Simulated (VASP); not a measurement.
Output of a VASP run:

OSZICAR:
```
       N       E                     dE             d eps       ncg     rms          rms(c)
DAV:   1     0.388684359541E+03    0.38868E+03   -0.19516E+04  1352   0.124E+03
DAV:   2    -0.111800725814E+02   -0.39986E+03   -0.38265E+03  1288   0.399E+02
DAV:   3    -0.317447591188E+02   -0.20565E+02   -0.20030E+02  1504   0.104E+02
DAV:   4    -0.320805321067E+02   -0.33577E+00   -0.33486E+00  1328   0.131E+01
DAV:   5    -0.320852169161E+02   -0.46848E-02   -0.46847E-02  1448   0.164E+00    0.198E+01
DAV:   6    -0.318980535971E+02    0.18716E+00   -0.20793E+01  1368   0.484E+01    0.165E+01
DAV:   7    -0.344102402369E+02   -0.25122E+01   -0.15575E+01  1344   0.421E+01    0.266E+01
DAV:   8    -0.308147110606E+02    0.35955E+01   -0.14702E+01  1448   0.273E+01    0.394E+00
DAV:   9    -0.308727885913E+02   -0.58078E-01   -0.51413E-01  1288   0.452E+00    0.233E+00
DAV:  10    -0.308840950601E+02   -0.11306E-01   -0.57824E-02  1416   0.223E+00    0.139E+00
DAV:  11    -0.308914949693E+02   -0.73999E-02   -0.12276E-02  1392   0.948E-01    0.750E-01
DAV:  12    -0.308906551440E+02    0.83983E-03   -0.58451E-03  1376   0.687E-01    0.370E-01
DAV:  13    -0.308913564062E+02   -0.70126E-03   -0.99305E-04  1352   0.305E-01    0.157E-01
DAV:  14    -0.308913271823E+02    0.29224E-04   -0.42468E-04  1472   0.174E-01    0.604E-02
DAV:  15    -0.308913497207E+02   -0.22538E-04   -0.54396E-05  1400   0.615E-02    0.351E-02
DAV:  16    -0.308913518324E+02   -0.21117E-05   -0.29575E-05  1480   0.479E-02    0.116E-02
DAV:  17    -0.308913523743E+02   -0.54197E-06   -0.29652E-06  1120   0.137E-02
   1 F= -.30891352E+02 E0= -.30843115E+02  d E =-.964754E-01  mag=     7.6594
```

OUTCAR:
```
------------------------ aborting loop because EDIFF is reached ----------------------------------------
  FORCE on cell =-STRESS in cart. coord.  units (eV):
  Direction    XX          YY          ZZ          XY          YZ          ZX
  --------------------------------------------------------------------------------------
  Total       -3.9210501     -3.9210501     -3.9210501      0.0000000      0.0000000      0.0000000
  in kB     -112.2945793   -112.2945793   -112.2945793      0.0000000      0.0000000      0.0000000
  external PRESSURE =    -112.2945793 kB  Pullay stress =       0.0000000 kB
  volume of cell :       55.94
      direct lattice vectors                 reciprocal lattice vectors
     0.000000000  3.035578000  3.035578000    -0.164713277  0.164713277  0.164713277
     3.035578000  0.000000000  3.035578000     0.164713277 -0.164713277  0.164713277
     3.035578000  3.035578000  0.000000000     0.164713277  0.164713277 -0.164713277
 POSITION                                       TOTAL-FORCE (eV/Angst)
 -----------------------------------------------------------------------------------
      0.00000      0.00000      0.00000         0.000000     -0.000000      0.000000
      3.03558      3.03558      3.03558         0.000000     -0.000000      0.000000
      1.51779      1.51779      1.51779         0.000000     -0.000000     -0.000000
      4.55337      4.55337      4.55337        -0.000000      0.000000     -0.000000
 -----------------------------------------------------------------------------------
    total drift:                               -0.000000      0.000000      0.000000
  FREE ENERGIE OF THE ION-ELECTRON SYSTEM (eV)
  ---------------------------------------------------
  free  energy   TOTEN  =       -30.8913523743 eV

  energy  without entropy=      -30.7948769747  energy(sigma->0) =      -30.84311467

 total charge

# of ion       s       p       d       tot
------------------------------------------
    1        1.197   1.427   0.092   2.715
    2        0.316   6.211   5.161  11.689
    3        0.285   6.246   5.113  11.643
    4        0.285   6.246   5.113  11.643
--------------------------------------------------
tot          2.083  20.130  15.478  37.691

 magnetization (x)

# of ion       s       p       d       tot
------------------------------------------
    1        0.036  -0.059   0.002  -0.021
    2       -0.012   0.016   1.797   1.802
    3        0.029   0.007   2.801   2.837
    4        0.029   0.007   2.801   2.837
--------------------------------------------------
tot          0.082  -0.028   7.400   7.454
```
(Selected blocks of OUTCAR.)

### POSCAR
```
Mn3As
1
    0.0000000000     3.0355780000     3.0355780000
    3.0355780000     0.0000000000     3.0355780000
    3.0355780000     3.0355780000     0.0000000000
As Mn
1 3
Direct
  0.0000000000   0.0000000000   0.0000000000
  0.5000000000   0.5000000000   0.5000000000
  0.2500000000   0.2500000000   0.2500000000
  0.7500000000   0.7500000000   0.7500000000
```

Problem. Reconstruct the remaining input files.

Solution. Several could match; the one computed here: the input of the run itself, PBE GGA, plane waves, VASP's PBE PAW potentials (set 64).

**INCAR**
```
! general
SYSTEM   =  Mn3As
PREC     =  Accurate
ENCUT    =  300
LREAL    =  .FALSE.
LASPH    =  .TRUE.

! electronic loop
EDIFF    =  1E-6
NELM     =  100
ALGO     =  Normal
LMAXMIX  =  4

! smearing
ISMEAR   =  0
SIGMA    =  0.2

! functional
GGA      =  PE

! spin
ISPIN    =  2
MAGMOM   =  0.0 3*4.0

! ions
ISIF     =  2

! output
LWAVE    =  .FALSE.
LCHARG   =  .FALSE.
LORBIT   =  11
```

**KPOINTS**
```
Automatic mesh
0
Gamma
  5 5 5
```

POTCAR, in this order: As Mn_pv (PBE.64 set). Program: vasp_std.

At this cut-off the stress carries a Pulay error, which pulls relaxed volumes low. The moments were started parallel, and other spin orders were not tried in this run.

The structure was generated: Mn3As was put into an ordered model structure, which need not be its known phase. The cell was not relaxed at this level. The k-mesh is coarse (spacing up to 0.36 per Å, 2π included), so the numbers may not be converged in it.
